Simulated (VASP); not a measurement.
Calculation: LDA (Ceperley-Alder, Perdew-Zunger), VASP's LDA PAW potentials (set 64) (plane waves; VASP 6.6.1).

VASP ran on this input.

### INCAR
```
SYSTEM = IrO2
PREC = Accurate; ENCUT = 620; LREAL = .FALSE.
LASPH = .TRUE.
EDIFF = 1E-6; NELM = 100; ALGO = Normal
LMAXMIX = 6
ISMEAR = 1; SIGMA = 0.1
IBRION = 2; NSW = 40; ISIF = 3
EDIFFG = -0.02; PSTRESS = 50
LWAVE = .FALSE.; LCHARG = .FALSE.
```

POSCAR:
```
IrO2
1.0
  4.4227402472   0.0000000000   0.0000000000
  0.0000000000   4.4227402472   0.0000000000
  0.0000000000   0.0000000000   3.1386755061
Ir O
2 4
Cart
  0.0000000000   0.0000000000   3.1386755061
  2.2113701236   2.2113701236   1.5693377530
  1.3673616304   1.3673616304   0.0000000000
  3.5787317540   0.8440084932   1.5693377530
  0.8440084932   3.5787317540   1.5693377530
  3.0553786168   3.0553786168   0.0000000000
```

KPOINTS:
```
Automatic mesh
0
Gamma
7 7 10
0 0 0
```

POTCAR, in this order: Ir O (LDA.64 set). Program: vasp_std.

Output of the run:

### OUTCAR
```
 ion  position               nearest neighbor table
   1  0.000  0.000  0.000-   3 1.93   6 1.93   5 1.97   4 1.97   4 1.97   5 1.97
   2  0.500  0.500  0.500-   4 1.93   5 1.93   3 1.97   6 1.97   3 1.97   6 1.97
   3  0.309  0.309  0.000-   1 1.93   2 1.97   2 1.97
   4  0.809  0.191  0.500-   2 1.93   1 1.97   1 1.97
   5  0.191  0.809  0.500-   2 1.93   1 1.97   1 1.97
   6  0.691  0.691  0.000-   1 1.93   2 1.97   2 1.97
  LATTYP: Found a simple tetragonal cell.
 ALAT       =     4.4227402472
 C/A-ratio  =     0.7096676112
 Subroutine PRICEL returns:
 Original cell was already a primitive cell.
 Subroutine GETGRP returns: Found 16 space group operations
The static configuration has the point symmetry D_2h.
 The point group associated with its full space group is D_4h.
The dynamic configuration has the point symmetry D_2h.
 Subroutine INISYM returns: Found 16 space group operations
 Subroutine IBZKPT returns following result:
 Found     60 irreducible k-points:

 Following reciprocal coordinates:
            Coordinates               Weight
  0.000000  0.000000  0.000000      1.000000
  0.142857  0.000000  0.000000      4.000000
  0.285714  0.000000  0.000000      4.000000
  0.428571  0.000000  0.000000      4.000000
  0.142857  0.142857  0.000000      4.000000
  0.285714  0.142857  0.000000      8.000000
  0.428571  0.142857  0.000000      8.000000
  0.285714  0.285714  0.000000      4.000000
  0.428571  0.285714  0.000000      8.000000
  0.428571  0.428571  0.000000      4.000000
  0.000000  0.000000  0.100000      2.000000
  0.142857  0.000000  0.100000      8.000000
  0.285714  0.000000  0.100000      8.000000
  0.428571  0.000000  0.100000      8.000000
  0.142857  0.142857  0.100000      8.000000
  0.285714  0.142857  0.100000     16.000000
  0.428571  0.142857  0.100000     16.000000
  0.285714  0.285714  0.100000      8.000000
...
```

OSZICAR:
```
       N       E                     dE             d eps       ncg     rms          rms(c)
DAV:   1     0.542803066200E+03    0.54280E+03   -0.23906E+04  3000   0.194E+03
DAV:   2     0.141060935660E+02   -0.52870E+03   -0.51871E+03  3038   0.521E+02
DAV:   3    -0.536716034363E+02   -0.67778E+02   -0.66277E+02  4550   0.182E+02
DAV:   4    -0.564553122247E+02   -0.27837E+01   -0.27458E+01  3678   0.354E+01
DAV:   5    -0.565379511101E+02   -0.82639E-01   -0.82541E-01  3933   0.643E+00    0.563E+01
DAV:   6    -0.495863009813E+02    0.69517E+01   -0.47071E+01  4538   0.633E+01    0.241E+01
DAV:   7    -0.489778960158E+02    0.60840E+00   -0.56753E+00  4578   0.289E+01    0.161E+01
DAV:   8    -0.488095136274E+02    0.16838E+00   -0.51086E-01  4778   0.844E+00    0.728E-01
DAV:   9    -0.488068718937E+02    0.26417E-02   -0.31702E-02  3549   0.128E+00    0.351E-01
DAV:  10    -0.488058316837E+02    0.10402E-02   -0.47116E-03  4245   0.865E-01    0.128E-01
DAV:  11    -0.488057589798E+02    0.72704E-04   -0.87205E-04  4524   0.258E-01    0.381E-02
DAV:  12    -0.488057404977E+02    0.18482E-04   -0.84932E-05  4754   0.106E-01    0.105E-02
DAV:  13    -0.488057407617E+02   -0.26392E-06   -0.51204E-06  3353   0.179E-02
   1 F= -.46889771E+02 E0= -.46889874E+02  d E =-.468898E+02
```

OUTCAR:
```
------------------------ aborting loop because EDIFF is reached ----------------------------------------
  FORCE on cell =-STRESS in cart. coord.  units (eV):
  Direction    XX          YY          ZZ          XY          YZ          ZX
  --------------------------------------------------------------------------------------
  Total        1.8743793      1.8743793      1.8874970      0.0000000      0.0000000      0.0000000
  in kB       48.9146308     48.9146308     49.2569550      0.0000000      0.0000000      0.0000000
  external PRESSURE =      -0.9712611 kB  Pullay stress =      50.0000000 kB
  volume of cell :       61.39
      direct lattice vectors                 reciprocal lattice vectors
     4.422740247  0.000000000  0.000000000     0.226104167  0.000000000  0.000000000
     0.000000000  4.422740247  0.000000000     0.000000000  0.226104167  0.000000000
     0.000000000  0.000000000  3.138675506     0.000000000  0.000000000  0.318605730
  FREE ENERGIE OF THE ION-ELECTRON SYSTEM (eV)
  ---------------------------------------------------
  free  energy   TOTEN  =       -48.8057407617 eV

  energy  without entropy=      -48.8060500140  energy(sigma->0) =      -48.80584385
  enthalpy is  TOTEN    =       -46.8897707508 eV   P V=        1.9159700109

 reached required accuracy - stopping structural energy minimisation
```
(Selected blocks of OUTCAR.)

The compound is IrO2 in the rutile structure. It was relaxed first under an external pressure of 5 GPa.
